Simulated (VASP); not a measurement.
Level of theory: PBE GGA, VASP's PBE PAW potentials (set 64) (plane waves; VASP 6.6.1).

Input for VASP

POSCAR:
```
KF
1
    0.0000000000     2.3136277932     2.3136277932
    2.3136277932     0.0000000000     2.3136277932
    2.3136277932     2.3136277932     0.0000000000
K F
1 1
Direct
  0.0000000000   1.0000000000   1.0000000000
  0.5000000000   0.5000000000   0.5000000000
```

### INCAR
```
ALGO=Normal
EDIFF=1E-6
EDIFFG=-0.02
ENCUT=620
GGA=PE
IBRION=2
ISIF=3
ISMEAR=0
LASPH=T
LCHARG=F
LREAL=F
LWAVE=F
NELM=100
NSW=40
PREC=Accurate
PSTRESS=450
SIGMA=0.05
SYSTEM=KF
```

KPOINTS:
```
Automatic mesh
0
Gamma
10 10 10
0 0 0
```

POTCAR, in this order: K_sv F (PBE.64 set). Program: vasp_std.

The resulting files:

File OSZICAR:
```
       N       E                     dE             d eps       ncg     rms          rms(c)
DAV:   1     0.143425646146E+03    0.14343E+03   -0.10325E+04  1128   0.159E+03
DAV:   2    -0.287551495282E+01   -0.14630E+03   -0.13241E+03  1360   0.380E+02
DAV:   3    -0.809614319078E+01   -0.52206E+01   -0.51902E+01  1460   0.706E+01
DAV:   4    -0.824150558923E+01   -0.14536E+00   -0.14527E+00  1516   0.114E+01
DAV:   5    -0.824567176506E+01   -0.41662E-02   -0.41660E-02  1544   0.165E+00    0.929E+00
DAV:   6    -0.695084060867E+01    0.12948E+01   -0.43269E+00  1252   0.277E+01    0.872E+00
DAV:   7    -0.694693538331E+01    0.39052E-02   -0.14769E-01  1416   0.401E+00    0.526E+00
DAV:   8    -0.694912945709E+01   -0.21941E-02   -0.38609E-02  1284   0.257E+00    0.285E-01
DAV:   9    -0.694933264509E+01   -0.20319E-03   -0.76387E-03  1448   0.851E-01    0.116E-01
DAV:  10    -0.694974232236E+01   -0.40968E-03   -0.12592E-03  1168   0.431E-01    0.358E-02
DAV:  11    -0.694972629272E+01    0.16030E-04   -0.79976E-05  1420   0.107E-01    0.988E-03
DAV:  12    -0.694972680667E+01   -0.51394E-06   -0.74431E-06  1436   0.272E-02
   1 F= 0.71194427E-02 E0= 0.71194427E-02  d E =0.711944E-02
```

OUTCAR:
```
------------------------ aborting loop because EDIFF is reached ----------------------------------------
  FORCE on cell =-STRESS in cart. coord.  units (eV):
  Direction    XX          YY          ZZ          XY          YZ          ZX
  --------------------------------------------------------------------------------------
  Total        6.9593560      6.9593560      6.9593560      0.0000000     -0.0000000      0.0000000
  in kB      450.1623397    450.1623397    450.1623397      0.0000000     -0.0000000      0.0000000
  external PRESSURE =       0.1623397 kB  Pullay stress =     450.0000000 kB
  volume of cell :       24.77
      direct lattice vectors                 reciprocal lattice vectors
     0.000000000  2.313627793  2.313627793    -0.216110820  0.216110820  0.216110820
     2.313627793  0.000000000  2.313627793     0.216110820 -0.216110820  0.216110820
     2.313627793  2.313627793  0.000000000     0.216110820  0.216110820 -0.216110820
  FREE ENERGIE OF THE ION-ELECTRON SYSTEM (eV)
  ---------------------------------------------------
  free  energy   TOTEN  =        -6.9497268067 eV

  energy  without entropy=       -6.9497268067  energy(sigma->0) =       -6.94972681
  enthalpy is  TOTEN    =         0.0071194427 eV   P V=        6.9568462494

 reached required accuracy - stopping structural energy minimisation
```
(Selected blocks of OUTCAR.)

**OUTCAR**
```
 val. band max:       -0.6512393844   @ k =   0.5000   0.5000   0.0000

 cond. band min:       7.0465155627   @ k =   0.5000   0.5000   0.0000


 Fermi energy:        -0.3402758448

 k-point     1 :       0.0000    0.0000    0.0000
  band No.  band energies     occupation
      1     -26.6455      2.00000
      2     -19.8265      2.00000
      3      -9.1094      2.00000
      4      -9.1094      2.00000
      5      -9.1094      2.00000
      6      -1.0676      2.00000
      7      -1.0676      2.00000
      8      -1.0676      2.00000
      9       8.0440      0.00000
     10      10.5340      0.00000
     11      10.5340      0.00000
     12      10.5340      0.00000

 k-point     2 :       0.1000    0.0000    0.0000
  band No.  band energies     occupation
      1     -26.5886      2.00000
      2     -19.8984      2.00000
      3      -9.1579      2.00000
      4      -9.1126      2.00000
      5      -9.1126      2.00000
      6      -1.2334      2.00000
      7      -1.1683      2.00000
      8      -1.1683      2.00000
      9       8.4416      0.00000
     10      10.3598      0.00000
     11      10.7489      0.00000
     12      10.7489      0.00000

 k-point     3 :       0.2000    0.0000    0.0000
  band No.  band energies     occupation
      1     -26.4333      2.00000
      2     -20.0935      2.00000
      3      -9.2837      2.00000
      4      -9.1203      2.00000
      5      -9.1203      2.00000
      6      -1.6278      2.00000
      7      -1.4237      2.00000
      8      -1.4237      2.00000
      9       9.3235      0.00000
     10      10.2676      0.00000
     11      11.3421      0.00000
     12      11.3421      0.00000

 k-point     4 :       0.3000    0.0000    0.0000
  band No.  band energies     occupation
      1     -26.2263      2.00000
      2     -20.3508      2.00000
      3      -9.4365      2.00000
      4      -9.1282      2.00000
      5      -9.1282      2.00000
      6      -2.0572      2.00000
...
```

The compound is KF, held by symmetry in the rock salt structure, though at this pressure real KF takes the CsCl structure. It was relaxed first under an external pressure of 45 GPa.
